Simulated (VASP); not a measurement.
**YbRu: relaxation of the atoms with RPBE**

YbRu:

```
Yb Ru
1.0
     0.00000    2.77452    2.77452
     2.77452    0.00000    2.77452
     2.77452    2.77452    0.00000
Yb Ru
1 1
Cartesian
  2.7745 2.7745 2.7745
  0.0000 0.0000 0.0000
```

The cell was built by a generator and needn't be a form met in nature.

```yaml
Program: VASP 6.6.1
Task: relaxation of the atoms
Functional: RPBE
Potentials_or_basis: VASP PAW PBE potentials, release 64 (Yb, Ru_pv)
Cutoff: 520 eV
k_mesh: 8 × 8 × 8
Occupations: methfessel-paxton, width 0.1 eV
Spin: collinear spin, ferromagnetic start
Starting_moments: "[1.0, 1.0] μB"
Further_INCAR_settings: ALGO = Normal; EDIFF = 1e-06; IBRION = 2; EDIFFG = -0.01; NSW = 40
```

```
Pressure after relaxing                               : 4.0 GPa
Band gap on the k mesh                                : none (metal or under the smearing width)
Net moment                                            : 1.03 μB per cell
Site moments                                          : Yb +0.25; Ru +0.79 μB
Valence electrons inside the program's atomic spheres : Yb 22.36; Ru 12.72
```

Final structure:
```
Yb Ru
1.0
     0.00000    2.77452    2.77452
     2.77452    0.00000    2.77452
     2.77452    2.77452    0.00000
Yb Ru
1 1
Direct
  0.50000 0.50000 0.50000
  0.00000 0.00000 0.00000
```

Levels at points of the mesh, in eV from the Fermi level:
Spin up:
| k point | band 17 | band 18 | band 19 | band 20 | band 21 | band 22 | band 23 | band 24 |
| --- | --- | --- | --- | --- | --- | --- | --- | --- |
| (0.00, 0.00, 0.00) | -0.68 | -0.68 | -0.68 | -0.68 | 6.19 | 6.19 | 6.19 | 8.53 |
| (0.50, 0.00, 0.00) | -0.40 | -0.40 | 0.01 | 0.01 | 1.47 | 2.73 | 2.73 | 6.24 |
| (0.50, 0.50, 0.00) | -0.59 | -0.59 | -0.46 | -0.46 | 1.21 | 5.26 | 6.15 | 6.15 |
Spin down:
| k point | band 14 | band 15 | band 16 | band 17 | band 18 | band 19 | band 20 | band 21 | band 22 | band 23 |
| --- | --- | --- | --- | --- | --- | --- | --- | --- | --- | --- |
| (0.00, 0.00, 0.00) | -0.54 | -0.54 | -0.54 | -0.53 | -0.40 | -0.40 | -0.40 | 6.37 | 6.37 | 6.37 |
| (0.50, 0.00, 0.00) | -0.61 | -0.42 | -0.40 | -0.04 | -0.04 | 0.44 | 0.44 | 1.88 | 2.74 | 2.74 |
| (0.50, 0.50, 0.00) | -0.47 | -0.47 | -0.47 | -0.43 | -0.38 | 0.24 | 0.24 | 1.19 | 5.54 | 6.21 |

It took 7.6 min on 1 thread of Intel(R) Xeon(R) Platinum 8259CL CPU @ 2.50GHz (Skylake/Cascade Lake), with other jobs on the host, peak memory 0.24 GiB.

Caveat: the relaxation stopped at its first step, so nothing moved; the PAW data sets were made with another functional, which shifts forces and pressure a little; spin-orbit coupling is left out, which moves the levels of the heavy elements; without U or exact exchange the f levels are misplaced, which can close gaps and shift moments and volumes. The state reached can hang on the start; a lower one may exist.
